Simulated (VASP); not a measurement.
Collinear spin orders of MnPt3 (space group Pm-3m), each at the geometry relaxed in the ferromagnetic state (one order's cell is shown).

```
CELL_PARAMETERS angstrom
      3.92316     0.00000     0.00000
      0.00000     3.92316     0.00000
      0.00000     0.00000     3.92316
ATOMIC_POSITIONS crystal
  Mn 0.00000 0.00000 0.00000
  Pt 0.00000 0.50000 0.50000
  Pt 0.50000 0.00000 0.50000
  Pt 0.50000 0.50000 0.00000
```

These are PBE GGA, VASP's PBE PAW potentials (set 64) (plane waves; VASP) values and carry that method's errors. Run with 400 eV cut-off, 8×8×8 Γ-centred mesh, Gaussian smearing of 0.050 eV, potentials Mn_pv Pt.

The cells have different k-meshes, which leaves a few meV/atom of noise. The run has a spin-polarised start.

### Question
Which of these orders lies lowest, and by how much: moments alternating along a1 (doubled cell); ferromagnetic?

### Answer
The order «ferromagnetic» lies lowest, by 10.3 meV/atom.
```
order                                        energy over the lowest (meV/atom)  largest site moment (μB)
-------------------------------------------  ---------------------------------  ------------------------
moments alternating along a1 (doubled cell)                               10.3                      3.77
ferromagnetic                                                              0.0                      3.77
```

The structure comes from a computed database's MnPt3 entry (Pm-3m); how it stands against other phases isn't given here. It was relaxed first.
